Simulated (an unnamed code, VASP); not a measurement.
## Cross-check of TaSeS (2H-TaSSe, 1 layer) between VASP and the unnamed code

Wanted: the spread between two codes on one cell, functional and k mesh. Of the first pair: The structure shown is the start of the unnamed-code relaxation below; VASP solves that cell, so the two are compared at the walk's first step.

Program: the unnamed code. Level of theory: plane waves, with VASP 6.6.1 beside it; PBE. Results are calculated unless marked as measured.

## (1) Set-up

The cell holds 3 atoms: 1 Se, 1 Ta and 1 S. Its edges and angles: a = 3.405 Å, b = 3.405 Å, c = 20.625 Å, α = 90.0°, β = 90.0°, γ = 120.0°. Vacuum lies along c.

## (2) the unnamed code: relaxation, PBE

The unnamed code runs on its default PAW (the set named soft_2) files.

The two programs are compared at the cell with which this relaxation starts, whose forces are those of its first step.

Input file input.yaml:

```yaml
crystal:
  lattice:
    - [3.405, 0.0, 0.0]
    - [-1.7025, 2.9488164999, 0.0]
    - [0.0, 0.0, 20.6245384144]
  atoms:
    - { symbol: Se, position: [0.3333333333, 0.6666666667, 0.4121304356] }
    - { symbol: Ta, position: [0.0, 0.0, 0.5053675747] }
    - { symbol: S, position: [0.3333333333, 0.6666666667, 0.5878695644] }
kpoints:
  mp_grid: { grid: [12, 12, 1] }
hamiltonian:
  xc: pbe
scf:
  occupations: { method: fermi_dirac, width: 0.05 }
  convergence: { dr2_threshold: 1.0e-08 }
efield:
  axis: 3
  dipole_correction: true
  ramp_position: 0.97
  ramp_width: 0.04
relax:
  f_tol: 0.01
  cell: { fix: [c, alpha, beta] }
output:
  write_potential: true
  write_density: true
  volumetric_format: npy
```

Command:

```bash
> dft run input.yaml --threads 4 --pin off --max-ram 8192MiB --backend cpu --events-out ev --progress --plain --runs-dir out
```

Numbers of over 12 decimals in the logs are rounded to 6 here.

Log:

```text
Warning: relax.cell: scf.convergence.dr2_threshold = 1e-8 eV is looser than the 3e-10 eV advised for a relaxation that steers and ends on the stress (1e-10 eV for each atom of the cell: 3). What an SCF threshold leaves in a stress goes as its square root, and in the free energy as the threshold itself, and one threshold admits the most on a small cell: [figures from the program's tests cut] Set scf.convergence.dr2_threshold to 3e-10 eV or tighter. The threshold is an SCF's pass mark: one that does not reach it within its budget of iterations ends unconverged, or closes short of it on a stop that the run arms, and scf.convergence.dr2_threshold's page says what that costs each kind of run
Engine: dft, x86_64-unknown-linux-gnu
Pseudopotentials: kind: paw
Pseudopotential: Se, paw, valence charge 16, recommended cutoff 420 eV (normal), Se.paw
Pseudopotential: Ta, paw, valence charge 13, recommended cutoff 420 eV (normal), Ta.paw
Pseudopotential: S, paw, valence charge 6, recommended cutoff 420 eV (normal), S.paw
Functional definition: PBE
  parameter kappa = 0.804
  parameter beta = 0.066725
  exchange = pbe_x(kappa = kappa, mu = beta*pi^2/3)
  correlation = pbe_c(beta = beta)
Crystal: 3 atoms, lattice volume = 207.085 Å³
Basis set: ecut = 420 eV, 4077 PW (Γ), exchange–correlation on 48×48×288 points (8 copies of the dense FFT grid, shifted against one another)
Bands: 22, of which v1, the nominal top of the filled ones, is band 18 counted from 1 (17 counted from 0)
Symmetry: 6 space group operations
Space group: P3m1 (ITA 156), of the structure as read, at distance tolerance 5.9e-5 Å
k-points: 19 of 144 (time reversal used)
Non-local potential: Se, projectors of the file, l = 0: 2, l = 1: 2, l = 2: 3, l = 3: 1
Non-local potential: Ta, projectors of the file, l = 0: 3, l = 1: 2, l = 2: 2, l = 3: 1
Non-local potential: S, projectors of the file, l = 0: 2, l = 1: 2, l = 2: 2
PAW form: soft (Blöchl's): semilocal exchange-correlation on the pseudo side does not see the compensation charge
PAW one-centre angular grid: Se, 590 points (default); XC on 64 Gauss nodes
PAW one-centre angular grid: Ta, 590 points (default); XC on 64 Gauss nodes
PAW one-centre angular grid: S, 110 points (default); XC on 64 Gauss nodes
Initial density: superposition of atomic densities (neutral atoms: chi_scale 0, normalization atom), corrected by the library's trained network
Initial wavefunctions: pseudopotential atomic-orbital guess
Functional: x = pbe(κ = 0.804, μ = 0.219515), c = pbe(β = 0.066725)
SCF iter   1: F=—  HF=-16305.706891 eV  |F-HF|=—  |Δ(HF+E_count)|=         —  Δρ=4.09e-3  dr2=2.84e-1  ethr=1.77e-3  p=-0.053 e·Å  D=-4.67e-2 V/Å  ΔV_dip=0.96 eV  dr2_dipole=6.50e-2  V_vac-E_F(+/−)=5.69/4.72 eV  ⟨swp⟩=8.5  Hψ=2194  notcnv=0
efield: sawtooth ramp at fractional position 0.9700 (set: `efield.ramp_position`, or a place that a band, a saddle search or an elastic batch's reference lends), width 0.0400; the density the first Hamiltonian is built on has a dipole p = -0.053 e·Å; the dipole correction subtracts the counter field D = -4.67e-2 V/Å, which shifts the + side's vacuum level by +0.96 eV against the − side's; the planar-averaged density in the ramp window peaks in size at 2.1e-5 e/Å³
preconditioner: auto → LDOS  [metal: Δε(μ)=0.049 eV  Ē_g=7.775 eV  σ=0.050 eV  W_gap=0.24  n_scr=12 (ndim 8)  ℏωp=10.6 eV  f_vac=0.657  D(μ)=3.11/eV (n_scr^D=10)  β→1.0]
SCF iter   2: F=—  HF=-16305.691948 eV  |F-HF|=—  |Δ(HF+E_count)|=   1.49e-2  Δρ=2.15e-3  dr2=2.14e-2  ethr=8.11e-4  p=-0.015 e·Å  D=-1.33e-2 V/Å  ΔV_dip=0.27 eV  dr2_dipole=8.95e-4  V_vac-E_F(+/−)=5.74/5.47 eV  ⟨swp⟩=2.0  Hψ=665  notcnv=0
SCF iter   3: F=—  HF=-16305.688231 eV  |F-HF|=—  |Δ(HF+E_count)|=   3.72e-3  Δρ=1.03e-3  dr2=1.17e-2  ethr=6.11e-5  p=-0.030 e·Å  D=-2.61e-2 V/Å  ΔV_dip=0.54 eV  dr2_dipole=2.27e-3  V_vac-E_F(+/−)=5.74/5.20 eV  ⟨swp⟩=2.3  Hψ=721  notcnv=0
SCF iter   4: F=—  HF=-16305.687515 eV  |F-HF|=—  |Δ(HF+E_count)|=   7.17e-4  Δρ=4.13e-4  dr2=2.20e-3  ethr=3.34e-5  p=-0.027 e·Å  D=-2.35e-2 V/Å  ΔV_dip=0.49 eV  dr2_dipole=3.92e-4  V_vac-E_F(+/−)=5.73/5.24 eV  ⟨swp⟩=1.9  Hψ=512  notcnv=0
SCF iter   5: F=—  HF=-16305.687449 eV  |F-HF|=—  |Δ(HF+E_count)|=   6.59e-5  Δρ=1.15e-4  dr2=7.67e-5  ethr=6.28e-6  p=-0.025 e·Å  D=-2.21e-2 V/Å  ΔV_dip=0.46 eV  dr2_dipole=1.01e-5  V_vac-E_F(+/−)=5.73/5.28 eV  ⟨swp⟩=1.6  Hψ=435  notcnv=0
SCF iter   6: F=—  HF=-16305.687424 eV  |F-HF|=—  |Δ(HF+E_count)|=   2.43e-5  Δρ=3.84e-5  dr2=3.92e-6  ethr=2.19e-7  p=-0.025 e·Å  D=-2.17e-2 V/Å  ΔV_dip=0.45 eV  dr2_dipole=1.94e-7  V_vac-E_F(+/−)=5.73/5.28 eV  ⟨swp⟩=2.0  Hψ=550  notcnv=0
[...]
SCF iter   3: F=—  HF=-16306.216467 eV  |F-HF|=—  |Δ(HF+E_count)|=   1.83e-5  Δρ=6.82e-6  dr2=3.43e-7  ethr=6.35e-9  p=-0.014 e·Å  D=-1.22e-2 V/Å  ΔV_dip=0.25 eV  dr2_dipole=3.70e-11  V_vac-E_F(+/−)=5.72/5.47 eV  ⟨swp⟩=2.0  Hψ=556  notcnv=0
SCF iter   4: F=—  HF=-16306.216467 eV  |F-HF|=—  |Δ(HF+E_count)|=   2.99e-8  Δρ=2.66e-6  dr2=4.64e-8  ethr=9.79e-10  p=-0.014 e·Å  D=-1.22e-2 V/Å  ΔV_dip=0.25 eV  dr2_dipole=4.70e-9  V_vac-E_F(+/−)=5.72/5.47 eV  ⟨swp⟩=2.0  Hψ=535  notcnv=0
SCF iter   5: F=-16306.216467 eV  HF=-16306.216467 eV  |F-HF|=5.07e-9  |Δ(HF+E_count)|=   8.58e-9  Δρ=7.94e-7  dr2=2.76e-9  ethr=2.86e-11  p=-0.014 e·Å  D=-1.22e-2 V/Å  ΔV_dip=0.25 eV  dr2_dipole=7.55e-13  V_vac-E_F(+/−)=5.72/5.47 eV  ⟨swp⟩=9.9  Hψ=2721  notcnv=0
SCF 5 converged in 5 iterations: F = -16306.216467 eV  dr2 = 2.76e-9
relax step   5: F+E_penalty+E_count = -16306.21646739 eV  Δ(F+E_penalty+E_count) = -8.716e-6 eV  max|allowed force component| = 2.714e-4 eV/Å  Δτ_max = 0.0004 Å  P = -0.000 GPa  Ω = 207.262 Å³  energy of the carried Pulay correction = -7.217e-6 eV  fix = [c, alpha, beta]  reactions: c -0.001 GPa  (5 SCF iters, accepted)
Initial wavefunctions: pseudopotential atomic-orbital guess (no wavefunctions were taken with the density)
iter 1 solved again at ethr=1.07e-7 eV; its pass at ethr=3.10e-3 eV (dr2=3.75e-5 eV) is discarded
SCF iter   1: F=—  HF=-16306.215584 eV  |F-HF|=—  |Δ(HF+E_count)|=         —  Δρ=6.52e-5  dr2=1.88e-7  ethr=1.07e-7  p=-0.014 e·Å  D=-1.22e-2 V/Å  ΔV_dip=0.25 eV  dr2_dipole=8.72e-10  V_vac-E_F(+/−)=5.72/5.47 eV  ⟨swp⟩=4.4  Hψ=3792  notcnv=0
efield: sawtooth ramp at fractional position 0.9700 (set: `efield.ramp_position`, or a place that a band, a saddle search or an elastic batch's reference lends), width 0.0400; the density the first Hamiltonian is built on has a dipole p = -0.014 e·Å; the dipole correction subtracts the counter field D = -1.22e-2 V/Å, which shifts the + side's vacuum level by +0.25 eV against the − side's; the planar-averaged density in the ramp window peaks in size at 8.4e-6 e/Å³
preconditioner: auto → LDOS  [metal: Δε(μ)=0.063 eV  Ē_g=8.418 eV  σ=0.050 eV  W_gap=0.30  n_scr=12 (ndim 8)  ℏωp=10.6 eV  f_vac=0.673  D(μ)=2.54/eV (n_scr^D=8)  β→1.0]
SCF iter   2: F=—  HF=-16306.216477 eV  |F-HF|=—  |Δ(HF+E_count)|=   8.93e-4  Δρ=1.00e-6  dr2=9.32e-9  ethr=2.86e-11  p=-0.014 e·Å  D=-1.22e-2 V/Å  ΔV_dip=0.25 eV  dr2_dipole=1.58e-9  V_vac-E_F(+/−)=5.72/5.47 eV  ⟨swp⟩=12.1  Hψ=3769  notcnv=0
SCF iter   3: F=-16306.216477 eV  HF=-16306.216477 eV  |F-HF|=3.76e-8  |Δ(HF+E_count)|=   3.20e-8  Δρ=5.95e-7  dr2=1.19e-9  ethr=2.66e-11  p=-0.014 e·Å  D=-1.22e-2 V/Å  ΔV_dip=0.25 eV  dr2_dipole=7.63e-12  V_vac-E_F(+/−)=5.72/5.47 eV  ⟨swp⟩=7.6  Hψ=2752  notcnv=0
SCF 6 converged in 3 iterations: F = -16306.216477 eV  dr2 = 1.19e-9
relax step   6: F+E_penalty+E_count = -16306.21647684 eV  Δ(F+E_penalty+E_count) = -9.448e-6 eV  max|allowed force component| = 2.579e-4 eV/Å  Δτ_max = 0.0000 Å  P = +0.001 GPa  Ω = 207.262 Å³  fix = [c, alpha, beta]  reactions: c +0.000 GPa  stress off target by 7.40e-4 GPa on what of the cell is left free  SCF on the basis re-selected at this cell (its energy is not comparable with the rows above)  (3 SCF iters)
basis re-selected at this cell: Δ(F+E_penalty+E_count) = -9.448e-6 eV, ΔP = +0.001 GPa vs the last step (what re-selecting the basis moved, of the pressure what is left beyond the Pulay correction that the steps carried, after the strain that the cell walked since its last selection, with what the two solves' SCF thresholds leave and, on support functions, any second-order correction that the steps lacked; it is no m [...]
WARN: The input density's exchange-correlation potential varies sharply where the density is thin. Do not read a vacuum level from v_tot or v_xc, or from such a field of the output density. On a cell that repeats whose density bears no net charge and no dipole along the vacuum's axis use v_es (v_loc + v_h of the components); under efield.dipole_correction with no amplitude use v_es + v_field, which holds any external [...]
SCF converged after 3 iterations
Free energy (F): -16306.216477 eV
Harris-Foulkes:  -16306.216477 eV  (|F-HF|=3.76e-8)
Internal energy: -16306.195587 eV  (E = F + TS)
E sigma→0 (E₀):  -16306.206032 eV
Entropy (-TS):   -0.020890 eV (-6.963 meV/atom)
Fermi energy:    -0.786744 eV
Dipole field:    D = -0.012242 V/Å  (p = -0.014022 e·Å, saw-weighted, corrected)
Work function:   Φ+ = 5.7240 eV   Φ− = 5.4715 eV
Levels:          The Fermi level and band energies are counted from a zero that moves with the ramp; work functions are not
--- Per-component energies (eV) ---
  E_band       = -928.973056
  E_kinetic    = 590.980578
  E_local      = -26262.795750  (includes V_loc(G=0)·N_el)
  E_nonlocal   = -553.301751
  E_hartree    = 12792.467198
  E_xc         = -419.952149
  E_vxc        = -389.853777  (∫ρ·V_xc dr)
  E_paw        = -10908.033810  (= ΣΔE_a)
  E_vpaw       = 101.154119  (= ΣTr[D̂ρ^β])
  E_aug_tail   = -0.000429  (compensation charges beyond the density's cutoff)
  E_efield     = 0.000086  (sawtooth field / dipole correction)
  E_vefield    = -0.091786  (∫n·V_field dr)
  E_ewald      = 8454.440440
  E_smearing   = -0.020890  (= −TS)
  E_closure    = -0.000000  (closes the sum)
  Σ components = -16306.216477   (vs F -16306.216477, Δ=0.00e0)
--- Forces (eV/Å), atoms counted from 1 ---
  atom   1  Se     0.00000000    -0.00000000    -0.00025989
  atom   2  Ta     0.00000000    -0.00000000     0.00013174
  atom   3  S      0.00000000    -0.00000000     0.00012217
  max |Σ_I F_I| component: 5.99e-6 eV/Å
--- Stress (GPa, compression-positive) ---
        0.000740       0.000000       0.000000
        0.000000       0.000740       0.000000
        0.000000       0.000000       0.000460
  P = ⅓ Tr σ = 0.0006 GPa (0.006 kbar)
--- Band table (eV; the first three rows and the last of 19) ---
  k-point 0: bands = [... 14 lower, -2.4341, -1.7091, -1.7091, 0.1308, 2.3886, 2.3886, 2.5145, 2.5145]
  k-point 1: bands = [... 14 lower, -2.5840, -1.8316, -1.7678, 0.0383, 2.1867, 2.3835, 2.4260, 2.5940]
  k-point 2: bands = [... 14 lower, -3.1010, -2.0556, -1.9057, -0.2982, 1.9117, 2.2642, 2.4219, 3.0526]
  k-point 18: bands = [... 14 lower, -4.2378, -3.5596, -2.5334, -0.1786, 1.3753, 3.1563, 3.5589, 4.6541]
--- Relaxed structure (5 steps of the walk, 5 accepted, 1 SCFs on fresh bases) ---
  F+E_penalty+E_count = -16306.21647684 eV   max|allowed force component| = 2.579e-4 eV/Å   (the final SCF, on the basis selected at the relaxed cell)
  cell:  # Å, volume = 207.2622 Å³
    - [3.406455, 0.0, 0]
    - [-1.703228, 2.950077, 0]
    - [0, 0, 20.6245384144]
  atoms:
    - { symbol: Se, position: [0.333333, 0.666667, 0.421639] }
    - { symbol: Ta, position: [0, -3.700743415524894e-17, 0.505313] }
    - { symbol: S, position: [0.333333, 0.666667, 0.578415] }
```

The job ended after 8.6 s (4 threads of Intel Xeon Platinum 8488C (Sapphire Rapids), shared host; peak memory 0.58 GiB).

The column dr2 measures how far the density is from self-consistency, as an energy; F and HF (Harris–Foulkes) agree once it is small.

## (3) VASP: single point, PBE, start cell, pair 1

The same cell, functional, mesh and smearing now go to VASP, with its own data sets.

Lines of VASP's logs that name or quote its potential files are left out.

Input file INCAR:

```
SYSTEM = TaSeS
PREC = Accurate
ENCUT = 400
EDIFF = 1E-06
NELM = 120
ISMEAR = -1
SIGMA = 0.05
LREAL = .FALSE.
ALGO = Normal
GGA = PE
NBANDS = 17
LASPH = .TRUE.
LORBIT = 11
LWAVE = .FALSE.
LCHARG = .FALSE.
ISIF = 2
LDIPOL = .TRUE.
IDIPOL = 3
DIPOL = 0.5 0.5 0.502
LVHAR = .TRUE.
GGA_COMPAT = .FALSE.
NELMDL = -8
```

Input file POSCAR:

```
TaSeS
1.0
    3.4050000000      0.0000000000      0.0000000000
   -1.7025000000      2.9488160000      0.0000000000
    0.0000000000      0.0000000000     20.6245380000
Se Ta S
1 1 1
Direct
    0.3333334464      0.6666668927      0.4121304438
    0.0000000000      0.0000000000      0.5053675869
    0.3333334464      0.6666668927      0.5878695562
```

Input file KPOINTS:

```
Automatic mesh
0
Gamma
12 12 1
0 0 0
```

Potentials, in the order of the species: Se, Ta_pv and S (PBE family, release 64).

Command:

```bash
> mpirun -np 1 vasp_std
```

Log:

```text
[banner, memory and clock lines left out]
running    1 mpi-ranks, on    1 nodes
 distrk:  each k-point on    1 cores,    1 groups
 distr:  one band on    1 cores,    1 groups

 POSCAR found type information on POSCAR SeTaS
 POSCAR found :  3 types and       3 ions
 LDA part: xc-table for (Slater+PW92), standard interpolation
 POSCAR, INCAR and KPOINTS ok, starting setup
 FFT: planning ... GRIDC
 FFT: planning ... GRID_SOFT
 FFT: planning ... GRID
 WAVECAR not read
 entering main loop
       N       E                     dE             d eps       ncg     rms          rms(c)
DAV:   1     0.109628606459E+03    0.10963E+03   -0.93847E+03   798   0.829E+02
DAV:   2    -0.124825647991E+02   -0.12211E+03   -0.12032E+03   850   0.188E+02
DAV:   3    -0.232183543789E+02   -0.10736E+02   -0.10660E+02   936   0.553E+01
DAV:   4    -0.233995129083E+02   -0.18116E+00   -0.18067E+00   914   0.810E+00
DAV:   5    -0.234043465600E+02   -0.48337E-02   -0.48257E-02   906   0.123E+00
DAV:   6    -0.234045572016E+02   -0.21064E-03   -0.21056E-03   889   0.253E-01
DAV:   7    -0.234045673478E+02   -0.10146E-04   -0.10146E-04   930   0.536E-02
DAV:   8    -0.234045679265E+02   -0.57868E-06   -0.57870E-06   880   0.128E-02    0.134E+01
DAV:   9    -0.220207638104E+02    0.13838E+01   -0.10624E+01   740   0.165E+01    0.698E+00
DAV:  10    -0.218561973730E+02    0.16457E+00   -0.37560E+00   766   0.812E+00    0.341E+00
DAV:  11    -0.217283327219E+02    0.12786E+00   -0.10025E+00   771   0.520E+00    0.757E-01
DAV:  12    -0.217216004112E+02    0.67323E-02   -0.10613E-01   802   0.183E+00    0.316E-01
DAV:  13    -0.217193586915E+02    0.22417E-02   -0.13403E-02   810   0.775E-01    0.158E-01
DAV:  14    -0.217187140235E+02    0.64467E-03   -0.28787E-03   861   0.333E-01    0.849E-02
[...]
DAV:  20    -0.217189011643E+02   -0.64197E-04   -0.57951E-06   822   0.104E-02    0.816E-03
DAV:  21    -0.217189118145E+02   -0.10650E-04   -0.89610E-07   749   0.568E-03    0.497E-03
DAV:  22    -0.217189264358E+02   -0.14621E-04   -0.15020E-06   710   0.500E-03    0.254E-03
DAV:  23    -0.217189295761E+02   -0.31403E-05   -0.10625E-07   612   0.152E-03    0.185E-03
DAV:  24    -0.217189378235E+02   -0.82474E-05   -0.36478E-07   616   0.198E-03    0.178E-03
DAV:  25    -0.217189393972E+02   -0.15737E-05   -0.37867E-08   484   0.782E-04    0.547E-04
DAV:  26    -0.217189420013E+02   -0.26041E-05   -0.95752E-08   615   0.105E-03    0.437E-04
DAV:  27    -0.217189425266E+02   -0.52530E-06   -0.19685E-08   383   0.515E-04
   1 F= -.21718943E+02 E0= -.21705696E+02  d E =-.264921E-01
```

[end of part 1 of 2]

[Lines on the potential files, build, host, timing and source positions are cut from VASP's logs without a mark.]

[Logs are printed without paths, hosts, clocks, repeated set-up lines and the standing remarks that a program may print on its own settings, such as how far it seeks lower states.]

[Hosts, paths, dates, database ids (printed as entryN), source tags and the programs' standing remarks are cut or masked in the printed files.]

[VASP runs that did not converge can be left out without a line of their own.]
